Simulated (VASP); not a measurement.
VASP runs on NiI$_{2}$ (space group Fm-3m) share one base input (PBE GGA, plane waves, VASP's PBE PAW potentials (set 64)) and change the settings named in each case.

File POSCAR:
```
NiI2
4.6548990
  0.0000000000   0.7071068567   0.7071068567
  0.7071068567   0.0000000000   0.7071068567
  0.7071068567   0.7071068567   0.0000000000
Ni I
1 2
Cartesian
  0.0000000000   0.0000000000   0.0000000000
  0.3535534283   0.3535534283   0.3535534283
  1.0606602850   1.0606602850   1.0606602850
```

### INCAR
```
! general
SYSTEM =NiI2
PREC   =Accurate
ENCUT  =300   ! plane-wave cut-off (eV)
LREAL  =F   ! projection in real space or not
LASPH  =T

! electronic loop
EDIFF  =1E-6
NELM   =100   ! most electronic steps
ALGO   =Normal
LMAXMIX=4

! smearing
ISMEAR =-1   ! Fermi-Dirac
SIGMA  =0.136

! functional
GGA    =PE   ! PBE

! spin
ISPIN  =2
MAGMOM =2.0 0.0 0.0

! ions
ISIF   =2

! output
LWAVE  =F
LCHARG =F
LORBIT =11
```

File KPOINTS:
```
Automatic mesh
0
gamma
5 5 5
```

POTCAR, in this order: Ni I (PBE.64 set). Program: vasp_std.

| change | E(σ→0) (eV/atom) | pressure (GPa) | moment (μB) | −TS (eV) |
|---|---|---|---|---|
| base run | -2.1916 | 10.77 | 0.78 | -0.2319 |
| GGA = PS | -2.6574 | (withheld) | 0.67 | (withheld) |
| GGA_COMPAT = .FALSE., ISPIN removed, LNONCOLLINEAR = .TRUE., LSORBIT = .TRUE., MAGMOM = 0.0 0.0 2.0 0.0 0.0 0.0 0.0 0.0 0.0, program vasp_ncl | -2.2977 | 10.96 | - | -0.2322 |
| KPOINTS 6×6×6 Γ-centred mesh | -2.1912 | 10.33 | 0.58 | -0.2346 |
| LDAU = .TRUE., LDAUJ = 0 0, LDAUL = 2 -1, LDAUTYPE = 2, LDAUU = 4.0 0 | -1.4272 | (withheld) | (withheld) | (withheld) |

Complete the blanks.

- LDAU = .TRUE., LDAUJ = 0 0, LDAUL = 2 -1, LDAUTYPE = 2, LDAUU = 4.0 0, pressure (GPa): 11.34
- LDAU = .TRUE., LDAUJ = 0 0, LDAUL = 2 -1, LDAUTYPE = 2, LDAUU = 4.0 0, moment (μB): 1.23
- LDAU = .TRUE., LDAUJ = 0 0, LDAUL = 2 -1, LDAUTYPE = 2, LDAUU = 4.0 0, −TS (eV): -0.1956
- GGA = PS, pressure (GPa): 6.65
- GGA = PS, −TS (eV): -0.2376

Energies of different potentials or functionals have different zeros.  Unless said otherwise, spin-orbit coupling is left out, though it shifts the bands of the heavy elements here. At 300 eV the pressure can carry a Pulay error. The k-mesh is not converged: from 5×5×5 to 6×6×6 the moment falls from 0.78 to 0.58 μB and the pressure from 10.77 to 10.33 GPa, so changes of this size between the other rows can't be put down to the functional or U alone. With one Ni in the cell, only ferromagnetic order was tried.

Left out are runs that ran out of time, are held back, or changed the cell or the kind of run, fixed moments of cells without a moment, rows past the twelfth, gaps on odd meshes, pressures of charged cells and columns that move by less than the noise.

The structure was generated: NiI2 was put into an ordered model structure, which need not be its known phase. The cell was not relaxed at this level.
